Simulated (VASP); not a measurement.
Level of theory: LDA (Ceperley-Alder, Perdew-Zunger), VASP's LDA PAW potentials (set 64) (plane waves; VASP).

VASP ran on this input.

File POSCAR:
```
PbS
1
    0.0000000000     2.8932443761     2.8932443761
    2.8932443761     0.0000000000     2.8932443761
    2.8932443761     2.8932443761     0.0000000000
Pb S
1 1
Direct
  0.0000000000   0.0000000000   0.0000000000
  0.5000000000   0.5000000000   0.5000000000
```

### KPOINTS_OPT
```
k-points along high-symmetry lines
16
Line-mode
Reciprocal
  0.000000   0.000000   0.000000 ! GAMMA
  0.500000   0.000000   0.500000 ! X

  0.500000   0.000000   0.500000 ! X
  0.625000   0.250000   0.625000 ! U

  0.375000   0.375000   0.750000 ! K
  0.000000   0.000000   0.000000 ! GAMMA

  0.000000   0.000000   0.000000 ! GAMMA
  0.500000   0.500000   0.500000 ! L

  0.500000   0.500000   0.500000 ! L
  0.500000   0.250000   0.750000 ! W

  0.500000   0.250000   0.750000 ! W
  0.500000   0.000000   0.500000 ! X
```

**INCAR**
```
SYSTEM = PbS
PREC = Accurate; ENCUT = 400; LREAL = F
LASPH = T
EDIFF = 1E-7; NELM = 100; ALGO = Normal
LMAXMIX = 4
ISMEAR = 0; SIGMA = 0.05
ISIF = 2
LWAVE = T; LCHARG = F; LORBIT = 11
```

File KPOINTS:
```
Automatic mesh
0
Gamma
9 9 9
0 0 0
```

POTCAR, in this order: Pb_d S (LDA.64 set). Program: vasp_std.

What VASP printed:

**OSZICAR**
```
       N       E                     dE             d eps       ncg     rms          rms(c)
DAV:   1     0.148656745321E+03    0.14866E+03   -0.86698E+03   988   0.125E+03
DAV:   2     0.171961341424E+01   -0.14694E+03   -0.14320E+03  1016   0.333E+02
DAV:   3    -0.101208726432E+02   -0.11840E+02   -0.11680E+02  1286   0.102E+02
DAV:   4    -0.103843574391E+02   -0.26348E+00   -0.26338E+00  1074   0.178E+01
DAV:   5    -0.103940749473E+02   -0.97175E-02   -0.97171E-02  1456   0.326E+00    0.515E+00
DAV:   6    -0.100001765997E+02    0.39390E+00   -0.11879E+00  1484   0.943E+00    0.362E+00
DAV:   7    -0.999245104844E+01    0.77256E-02   -0.11484E-01  1042   0.202E+00    0.187E+00
DAV:   8    -0.998938662836E+01    0.30644E-02   -0.10172E-02  1178   0.126E+00    0.875E-02
DAV:   9    -0.998911464683E+01    0.27198E-03   -0.16742E-03  1486   0.415E-01    0.776E-02
DAV:  10    -0.998913972793E+01   -0.25081E-04   -0.12791E-04  1082   0.984E-02    0.367E-02
DAV:  11    -0.998913404202E+01    0.56859E-05   -0.26011E-05  1314   0.670E-02    0.138E-02
DAV:  12    -0.998913407611E+01   -0.34094E-07   -0.13645E-06  1288   0.145E-02    0.208E-03
DAV:  13    -0.998913407814E+01   -0.20259E-08   -0.42264E-08   624   0.262E-03
   1 F= -.99891341E+01 E0= -.99891341E+01  d E =-.824522E-12
       N       E                     dE             ncg
       N       E                     dE             ncg
       N       E                     dE             ncg
```

**OUTCAR**
```
------------------------ aborting loop because EDIFF is reached ----------------------------------------
  FORCE on cell =-STRESS in cart. coord.  units (eV):
  Direction    XX          YY          ZZ          XY          YZ          ZX
  --------------------------------------------------------------------------------------
  Total        0.6445607      0.6445607      0.6445607     -0.0000000     -0.0000000      0.0000000
  in kB       21.3200898     21.3200898     21.3200898     -0.0000000     -0.0000000      0.0000000
  external PRESSURE =      21.3200898 kB  Pullay stress =       0.0000000 kB
  volume of cell :       48.44
      direct lattice vectors                 reciprocal lattice vectors
     0.000000000  2.893244376  2.893244376    -0.172816373  0.172816373  0.172816373
     2.893244376  0.000000000  2.893244376     0.172816373 -0.172816373  0.172816373
     2.893244376  2.893244376  0.000000000     0.172816373  0.172816373 -0.172816373
  FREE ENERGIE OF THE ION-ELECTRON SYSTEM (eV)
  ---------------------------------------------------
  free  energy   TOTEN  =        -9.9891340781 eV

  energy  without entropy=       -9.9891340781  energy(sigma->0) =       -9.98913408

 total charge

# of ion       s       p       d       tot
------------------------------------------
    1        1.480   0.572   9.849  11.901
    2        1.355   2.331   0.000   3.686
--------------------------------------------------
tot          2.835   2.903   9.849  15.587
```
(Selected blocks of OUTCAR.)

File OUTCAR:
```
 val. band max:        6.3700772693   @ k =   0.4444   0.0000   0.0000

 cond. band min:       7.0232737371   @ k =   0.4444   0.0000   0.0000


 Fermi energy:         6.5922463640

 k-point     1 :       0.0000    0.0000    0.0000
  band No.  band energies     occupation
      1     -10.3063      2.00000
      2     -10.3063      2.00000
      3     -10.3063      2.00000
      4     -10.2999      2.00000
      5     -10.2999      2.00000
      6      -7.6582      2.00000
      7       0.6813      2.00000
      8       4.0755      2.00000
      9       4.0755      2.00000
     10       4.0755      2.00000
     11      11.9098      0.00000
     12      11.9098      0.00000
     13      11.9098      0.00000
     14      13.0727      0.00000

 k-point     2 :       0.1111    0.0000    0.0000
  band No.  band energies     occupation
      1     -10.3069      2.00000
      2     -10.3069      2.00000
      3     -10.3058      2.00000
      4     -10.2972      2.00000
      5     -10.2972      2.00000
      6      -7.5374      2.00000
      7       0.1998      2.00000
      8       4.1150      2.00000
      9       4.1150      2.00000
     10       4.4486      2.00000
     11      10.7305      0.00000
     12      11.1488      0.00000
     13      11.1488      0.00000
     14      13.0657      0.00000

 k-point     3 :       0.2222    0.0000    0.0000
  band No.  band energies     occupation
      1     -10.3192      2.00000
      2     -10.3192      2.00000
      3     -10.3050      2.00000
      4     -10.2793      2.00000
      5     -10.2793      2.00000
      6      -7.1914      2.00000
      7      -0.8226      2.00000
      8       4.2292      2.00000
      9       4.2292      2.00000
     10       5.1536      2.00000
     11       9.1618      0.00000
     12       9.9423      0.00000
     13       9.9423      0.00000
     14      13.1402      0.00000

 k-point     4 :       0.3333    0.0000    0.0000
  band No.  band energies     occupation
...
```

Unless said otherwise, spin-orbit coupling is left out, though it shifts the bands of the heavy elements here.

The compound is PbS in the rock salt structure. This cell is one point of a volume scan, at 0.97 of the reference volume. The band edges printed in OUTCAR are those of the 9×9×9 mesh, which misses the L point and so makes the gap far too wide. With the high-symmetry lines included, the gap is only about 0.07 eV, with both band edges at or near L.
